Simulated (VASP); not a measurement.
Method: LDA (Ceperley-Alder, Perdew-Zunger), VASP's LDA PAW potentials (set 64) (plane waves; VASP).

A VASP calculation is set up with these files.

POSCAR:
```
KTaO3
1
    3.9605448231    -0.0000000000     0.0000000000
   -0.0000000000     3.9605448231     0.0000000000
   -0.0000000000    -0.0000000000     3.9605448231
K Ta O
1 1 3
Direct
  0.0000000000   0.0000000000   0.0000000000
  0.5000000000   0.5000000000   0.5000000000
  0.5000000000   0.0000000000   0.5000000000
  0.0000000000   0.5000000000   0.5000000000
  0.5000000000   0.5000000000   0.0000000000
```

**INCAR**
```
SYSTEM  =  KTaO3
PREC  =  Accurate; ENCUT  =  520; LREAL  =  .FALSE.
LASPH  =  .TRUE.
EDIFF  =  1E-6; NELM  =  100; ALGO  =  Normal
LMAXMIX  =  6
ISMEAR  =  0; SIGMA  =  0.05
IBRION  =  2; NSW  =  60; ISIF  =  3
EDIFFG  =  -0.02
LWAVE  =  .FALSE.; LCHARG  =  .FALSE.
```

KPOINTS:
```
Automatic mesh
0
Gamma
5 5 5
0 0 0
```

POTCAR, in this order: K_sv Ta_pv O (LDA.64 set). Program: vasp_std.

The resulting files:

### OSZICAR
```
       N       E                     dE             d eps       ncg     rms          rms(c)
DAV:   1     0.340491058430E+03    0.34049E+03   -0.21814E+04   460   0.170E+03
DAV:   2    -0.331181443299E+02   -0.37361E+03   -0.36379E+03   544   0.470E+02
DAV:   3    -0.528127960159E+02   -0.19695E+02   -0.19645E+02   579   0.105E+02
DAV:   4    -0.533060254528E+02   -0.49323E+00   -0.49294E+00   819   0.150E+01
DAV:   5    -0.533078787281E+02   -0.18533E-02   -0.18531E-02   586   0.917E-01    0.373E+01
DAV:   6    -0.453761435544E+02    0.79317E+01   -0.41933E+01   548   0.461E+01    0.152E+01
DAV:   7    -0.451460461377E+02    0.23010E+00   -0.23936E+00   602   0.105E+01    0.953E+00
DAV:   8    -0.450604672259E+02    0.85579E-01   -0.34444E-01   589   0.501E+00    0.112E+00
DAV:   9    -0.450546297988E+02    0.58374E-02   -0.25075E-02   619   0.120E+00    0.223E-01
DAV:  10    -0.450536641254E+02    0.96567E-03   -0.62606E-03   624   0.600E-01    0.601E-02
DAV:  11    -0.450536635316E+02    0.59381E-06   -0.41785E-04   697   0.164E-01    0.285E-02
DAV:  12    -0.450536647279E+02   -0.11963E-05   -0.24823E-05   704   0.370E-02    0.591E-03
DAV:  13    -0.450536644694E+02    0.25848E-06   -0.13227E-06   449   0.888E-03
   1 F= -.45053664E+02 E0= -.45053664E+02  d E =-.450537E+02
```

OUTCAR:
```
------------------------ aborting loop because EDIFF is reached ----------------------------------------
  FORCE on cell =-STRESS in cart. coord.  units (eV):
  Direction    XX          YY          ZZ          XY          YZ          ZX
  --------------------------------------------------------------------------------------
  Total       -0.0283352     -0.0283352     -0.0283352      0.0000000      0.0000000      0.0000000
  in kB       -0.7307553     -0.7307553     -0.7307553      0.0000000      0.0000000      0.0000000
  external PRESSURE =      -0.7307553 kB  Pullay stress =       0.0000000 kB
  volume of cell :       62.12
      direct lattice vectors                 reciprocal lattice vectors
     3.960544823  0.000000000  0.000000000     0.252490514  0.000000000  0.000000000
     0.000000000  3.960544823  0.000000000     0.000000000  0.252490514  0.000000000
     0.000000000  0.000000000  3.960544823     0.000000000  0.000000000  0.252490514
 POSITION                                       TOTAL-FORCE (eV/Angst)
 -----------------------------------------------------------------------------------
      0.00000      0.00000      0.00000         0.000000      0.000000      0.000000
      1.98027      1.98027      1.98027         0.000000      0.000000      0.000000
      1.98027      0.00000      1.98027         0.000000      0.000000      0.000000
      0.00000      1.98027      1.98027         0.000000      0.000000      0.000000
      1.98027      1.98027      0.00000         0.000000      0.000000      0.000000
 -----------------------------------------------------------------------------------
    total drift:                                0.000000      0.000000     -0.000000
  FREE ENERGIE OF THE ION-ELECTRON SYSTEM (eV)
  ---------------------------------------------------
  free  energy   TOTEN  =       -45.0536644694 eV

  energy  without entropy=      -45.0536644694  energy(sigma->0) =      -45.05366447

 reached required accuracy - stopping structural energy minimisation
```
(Selected blocks of OUTCAR.)

**OUTCAR**
```
 val. band max:        1.5546103016   @ k =   0.4000   0.4000   0.4000

 cond. band min:       3.7305495927   @ k =   0.0000   0.0000   0.0000


 Fermi energy:         1.8544076942

 k-point     1 :       0.0000    0.0000    0.0000
  band No.  band energies     occupation
      1     -32.1559      2.00000
      2     -32.1559      2.00000
      3     -32.1559      2.00000
      4     -25.1876      2.00000
      5     -15.6625      2.00000
      6     -14.9185      2.00000
      7     -14.9185      2.00000
      8      -8.9961      2.00000
      9      -8.9961      2.00000
     10      -8.9961      2.00000
     11      -0.7451      2.00000
     12      -0.7451      2.00000
     13      -0.7451      2.00000
     14       0.5603      2.00000
     15       0.5603      2.00000
     16       0.5603      2.00000
     17       1.0578      2.00000
     18       1.0578      2.00000
     19       1.0578      2.00000
     20       3.7305      0.00000
     21       3.7306      0.00000
     22       3.7306      0.00000
     23       8.2156      0.00000

 k-point     2 :       0.2000    0.0000    0.0000
  band No.  band energies     occupation
      1     -32.1910      2.00000
      2     -32.1545      2.00000
      3     -32.1545      2.00000
      4     -25.1754      2.00000
      5     -15.5789      2.00000
      6     -14.9087      2.00000
      7     -14.6671      2.00000
      8      -8.9809      2.00000
      9      -8.9809      2.00000
     10      -8.9344      2.00000
     11      -1.7292      2.00000
     12      -0.8085      2.00000
     13      -0.8085      2.00000
     14       0.0020      2.00000
     15       0.0020      2.00000
     16       0.1665      2.00000
     17       0.3739      2.00000
     18       0.9166      2.00000
     19       0.9166      2.00000
     20       3.7891      0.00000
     21       4.8660      0.00000
     22       4.8660      0.00000
     23       8.8555      0.00000

 k-point     3 :       0.4000    0.0000    0.0000
...
```

Unless said otherwise, spin-orbit coupling is left out, though it shifts the bands of the heavy elements here.

The compound is KTaO3 in the cubic perovskite structure. Its valence band maximum lies at R (0.5, 0.5, 0.5), which the 5×5×5 mesh misses, so the printed maximum at (0.4, 0.4, 0.4) is only the highest point on the mesh, and the gap read from it is somewhat too large. It was relaxed first. The start is the result of an earlier pass.
